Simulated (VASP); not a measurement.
Data:

```
Os
1.0
    1.35985    -2.35534     0.00000
    1.35985     2.35534     0.00000
    0.00000     0.00000     4.28714
Os
2
Cartesian
  1.35985   0.78511   1.07179
  1.35985  -0.78511   3.21536
```

Calculation: LDA (Ceperley-Alder, Perdew-Zunger), VASP's LDA PAW potentials (set 64) (plane waves; VASP). Settings: 480 eV cut-off, 18×18×10 Γ-centred mesh, first-order Methfessel-Paxton smearing of 0.10 eV, potentials Os.

Unless said otherwise, spin-orbit coupling is left out, though it shifts the bands of the heavy elements here.

Each row applies one change to this cell, which was relaxed at other settings and keeps the small stress of the first row; at a fixed cut-off the stress holds a Pulay part, so it need not integrate to ΔE exactly. Stress is in GPa, positive when the cell is compressed.

| change | ΔE (meV/atom) | σxx | σyy | σzz | largest shear component, with its sign (GPa) | largest force (eV/Å) |
|---|---|---|---|---|---|---|
| none | 0.0 | -0.68 | -0.68 | 1.35 | 0.00 | 0.000 |
| uniaxial strain of +0.5 % along z | 0.3 | -1.99 | -1.99 | -3.08 | 0.00 | 0.000 |
| uniaxial strain of -0.5 % along z | 1.7 | 0.71 | 0.71 | 5.91 | 0.00 | 0.000 |
| uniaxial strain of +1.0 % along z | 2.5 | -3.24 | -3.24 | -7.34 | 0.00 | 0.000 |
| uniaxial strain of -1.0 % along z | [?] | [?] | [?] | [?] | [?] | [?] |
| uniaxial strain of +1.5 % along z | 6.4 | -4.44 | -4.44 | -11.41 | 0.00 | 0.000 |
| uniaxial strain of -1.5 % along z | 11.0 | 3.85 | 3.85 | 15.22 | 0.00 | 0.000 |
| uniaxial strain of +2.0 % along z | 12.1 | -5.58 | -5.58 | -15.34 | 0.00 | 0.000 |
| uniaxial strain of -2.0 % along z | [?] | [?] | [?] | [?] | [?] | [?] |
| uniaxial strain of +2.5 % along z | 19.4 | -6.66 | -6.66 | -19.16 | 0.00 | 0.000 |
| uniaxial strain of -2.5 % along z | 28.2 | 7.38 | 7.38 | 24.99 | 0.00 | 0.000 |
| uniaxial strain of +3.0 % along z | 28.3 | -7.64 | -7.64 | -22.90 | 0.00 | 0.000 |
| uniaxial strain of -3.0 % along z | 40.1 | 9.16 | 9.16 | 30.33 | 0.00 | 0.000 |

Question: What belongs in the gaps?

Answer: 
- uniaxial strain of -2.0 % along z, ΔE (meV/atom): 18.6
- uniaxial strain of -2.0 % along z, σxx: 5.59
- uniaxial strain of -2.0 % along z, σyy: 5.59
- uniaxial strain of -2.0 % along z, σzz: 19.99
- uniaxial strain of -2.0 % along z, largest shear component, with its sign (GPa): 0.00
- uniaxial strain of -2.0 % along z, largest force (eV/Å): 0.000
- uniaxial strain of -1.0 % along z, ΔE (meV/atom): 5.3
- uniaxial strain of -1.0 % along z, σxx: 2.22
- uniaxial strain of -1.0 % along z, σyy: 2.22
- uniaxial strain of -1.0 % along z, σzz: 10.54
- uniaxial strain of -1.0 % along z, largest shear component, with its sign (GPa): 0.00
- uniaxial strain of -1.0 % along z, largest force (eV/Å): 0.000

Failed runs are left out, and for metals the shear rows, which the mesh's noise covers.

The compound is Os in the hcp structure.
